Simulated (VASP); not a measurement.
OSZICAR of a VASP run on TiS2 (1T layered):

**OSZICAR**
```
       N       E                     dE             d eps       ncg     rms          rms(c)
DAV:   1     0.182187710303E+03    0.18219E+03   -0.10344E+04  1600   0.126E+03
DAV:   2    -0.535714684840E+01   -0.18754E+03   -0.18596E+03  1816   0.344E+02
DAV:   3    -0.233000866355E+02   -0.17943E+02   -0.17118E+02  2488   0.993E+01
DAV:   4    -0.237398248751E+02   -0.43974E+00   -0.43962E+00  2112   0.158E+01
DAV:   5    -0.237591354712E+02   -0.19311E-01   -0.19310E-01  2560   0.281E+00    0.147E+01
DAV:   6    -0.210639482169E+02    0.26952E+01   -0.42835E+01  2224   0.524E+01    0.116E+01
DAV:   7    -0.202248132737E+02    0.83913E+00   -0.22522E+01  2288   0.336E+01    0.588E+00
DAV:   8    -0.200058035020E+02    0.21901E+00   -0.45013E+00  2056   0.166E+01    0.317E+00
DAV:   9    -0.199202701383E+02    0.85533E-01   -0.66223E-01  2096   0.641E+00    0.564E-01
DAV:  10    -0.199213587586E+02   -0.10886E-02   -0.15288E-02  1784   0.109E+00    0.371E-01
DAV:  11    -0.199242379701E+02   -0.28792E-02   -0.17901E-02  2528   0.880E-01    0.394E-01
DAV:  12    -0.199215503061E+02    0.26877E-02   -0.19994E-02  2376   0.964E-01    0.664E-02
DAV:  13    -0.199216389180E+02   -0.88612E-04   -0.88263E-04  2032   0.223E-01    0.591E-02
DAV:  14    -0.199215865983E+02    0.52320E-04   -0.23825E-04  2168   0.116E-01    0.121E-02
DAV:  15    -0.199215857496E+02    0.84869E-06   -0.16425E-05  2072   0.249E-02    0.709E-03
DAV:  16    -0.199215856642E+02    0.85404E-07   -0.17131E-06  1312   0.839E-03
   1 F= -.19921586E+02 E0= -.19921580E+02  d E =-.165907E-04
```

Which electronic solver shows in the log?

It is blocked Davidson (ALGO = Normal, or the opening steps of other solvers). The INCAR had ALGO = Normal.

Can the final energy be trusted as converged?

The run converged. It stopped with EDIFF = 1E-6, NELM = 100 (PBE GGA, plane waves, VASP's PBE PAW potentials (set 64)).

The compound is TiS2 in the 1T layered structure. The cell was not relaxed at this level. The run is one of a series of settings (PREC = Normal against the base run), some of them coarse on purpose.
